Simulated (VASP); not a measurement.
VASP input:

### POSCAR
```
MnSb
1
    2.1063000000    -3.6482190000     0.0000000000
    2.1063000000     3.6482190000     0.0000000000
    0.0000000000     0.0000000000     5.9058000000
Mn Sb
2 2
Direct
  0.0000000000   0.0000000000   0.5000000000
  0.0000000000   0.0000000000   0.0000000000
  0.3333330000   0.6666670000   0.2500000000
  0.6666670000   0.3333330000   0.7500000000
```

### INCAR
```
SYSTEM = MnSb
PREC = Accurate
ENCUT = 400
EDIFF = 1E-6
NELM = 100
ALGO = Normal
LREAL = .FALSE.
LASPH = .TRUE.
ISMEAR = 1
SIGMA = 0.1
GGA = PE
LMAXMIX = 4
ISPIN = 2
MAGMOM = 3.6 3.6 0.0 0.0
LORBIT = 10
LWAVE = .FALSE.
LCHARG = .FALSE.
ISIF = 2
```

**KPOINTS**
```
Automatic mesh
0
Gamma
6 6 4
0 0 0
```

POTCAR, in this order: Mn_pv Sb (PBE.64 set). Program: vasp_gam.

The resulting files:

### standard output
```
 POSCAR found type information on POSCAR MnSb
 POSCAR found :  2 types and       4 ions
 Reading from existing POTCAR
 Reading from existing POTCAR
 LDA part: xc-table for (Slater+PW92), standard interpolation

 -----------------------------------------------------------------------------
|                                                                             |
|     EEEEEEE  RRRRRR   RRRRRR   OOOOOOO  RRRRRR      ###     ###     ###     |
|     E        R     R  R     R  O     O  R     R     ###     ###     ###     |
|     E        R     R  R     R  O     O  R     R     ###     ###     ###     |
|     EEEEE    RRRRRR   RRRRRR   O     O  RRRRRR       #       #       #      |
|     E        R   R    R   R    O     O  R   R                               |
|     E        R    R   R    R   O     O  R    R      ###     ###     ###     |
|     EEEEEEE  R     R  R     R  OOOOOOO  R     R     ###     ###     ###     |
|                                                                             |
|     You are using the Gamma-point-only version with more than one           |
|     k-point or some other non-Gamma k-point.                                |
|                                                                             |
|       ---->  I REFUSE TO CONTINUE WITH THIS SICK JOB ... BYE!!! <----       |
|                                                                             |
 -----------------------------------------------------------------------------
```

Question: Read input and log: which fault does this run have?
A. molecular dynamics (IBRION = 0) was asked for without POTIM
B. NSW is too small for the relaxation to finish
C. the Γ-only program was given a k-mesh
D. NSW = 0, so the ions never move

Answer: C, the Γ-only program was given a k-mesh. VASP stops with an error: You are using the Gamma-point-only version with more than one k-point or some other non-Gamma k-point. ----> I REFUSE TO CONTINUE WITH THIS SICK JOB ... BYE!!! <----

To mend it, run vasp_std.

The mended run (PBE GGA, plane waves, VASP's PBE PAW potentials (set 64)) converges, and its OSZICAR ends with
```
   1 F= -.26195521E+02 E0= -.26194967E+02  d E =-.166137E-02  mag=     6.8348
```

The compound is MnSb in the NiAs type structure. The cell was not relaxed at this level.
